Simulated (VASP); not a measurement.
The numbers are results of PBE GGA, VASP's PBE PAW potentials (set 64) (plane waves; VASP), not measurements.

The input files of a VASP run:

INCAR:
```
ALGO=Normal
EDIFF=1E-8
ENCUT=500
GGA=PE
ISMEAR=0
LASPH=.TRUE.
LCHARG=.FALSE.
LREAL=.FALSE.
LWAVE=.TRUE.
NELM=100
PREC=Normal
SIGMA=0.01
SYSTEM=SnS2
```

KPOINTS:
```
Automatic mesh
0
Gamma
4 4 3
0 0 0
```

### POSCAR
```
SnS2
1
    3.6743100000     0.0000000000     0.0000000000
   -1.8371550000     3.1820460000     0.0000000000
    0.0000000000     0.0000000000     6.2288300000
Sn S
1 2
Direct
  0.0000000000   0.0000000000   0.0000000000
  0.3333330000   0.6666670000   0.2346500000
  0.6666670000   0.3333330000   0.7653500000
```

POTCAR, in this order: Sn_d_GW S_GW (PBE.64 set). Program: vasp_std.

Task: What will the output report for the number of irreducible k-points (NKPTS), largest plane-wave count, number of space-group operations, FFT grid (NGX, NGY, NGZ)?

Result: 
```json
{
 "number of irreducible k-points (NKPTS)": "9",
 "largest_plane_wave_count": "1870",
 "number_of_space_group_operations": "12",
 "FFT grid (NGX, NGY, NGZ)": "20 × 20 × 36"
}
```

The structure comes from a computed database's SnS2 entry (P-3m1); how it stands against other phases isn't given here. The cell was not relaxed at this level. The k-mesh is coarse (spacing up to 0.49 per Å, 2π included); the counts above are fixed by the set-up and aren't quantities to converge in it.
